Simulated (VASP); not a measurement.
Here is a VASP 6.6.1 calculation.

INCAR

```
PREC = Accurate
ENCUT = 520
EDIFF = 1E-6
ISMEAR = -1
SIGMA = 0.02
LREAL = F
LASPH = T
NELM = 100
ALGO = Normal
ISIF = 2
LWAVE = F
LCHARG = F
NBANDS = 22
```

File KPOINTS:

```
Automatic mesh
0
Gamma
  8 8 6
```

File POSCAR:

```
AlTlO2
1.0
    3.3949716460      0.0000000000      0.0000000000
    0.0000000000      3.3949716460      0.0000000000
    0.0000000000      0.0000000000      4.8915014821
Tl O Al
1 2 1
Direct
    0.0000000000      0.0000000000      0.0000000000
    0.0000000000      0.0000000000      0.5000000000
    0.5000000000      0.5000000000      0.0000000000
    0.5000000000      0.5000000000      0.5000000000
```

Potentials or basis: VASP PAW LDA potentials, release 64 (Tl_d, O, Al).

Launch:

```sh
$ cat potpaw_LDA.64/Tl_d/POTCAR potpaw_LDA.64/O/POTCAR potpaw_LDA.64/Al/POTCAR > POTCAR
$ mpirun -np 1 vasp_std > vasp.out
```

Q: Predict the band gap on the k mesh.

A: None (metal or under the smearing width).

Q: What does it give for the pressure?

A: -5.1 GPa.

Stress tensor (GPa, compression positive):
```
-4.75  0.00  0.00
 0.00 -4.75  0.00
 0.00  0.00 -5.68
```

Spin-orbit coupling is left out, which matters for the levels of Tl.

The LDA single point behind this (4 atoms in its input) took 85 s of wall time on one MPI rank of AMD EPYC 7R13 (Zen 3). The host was shared with other jobs.
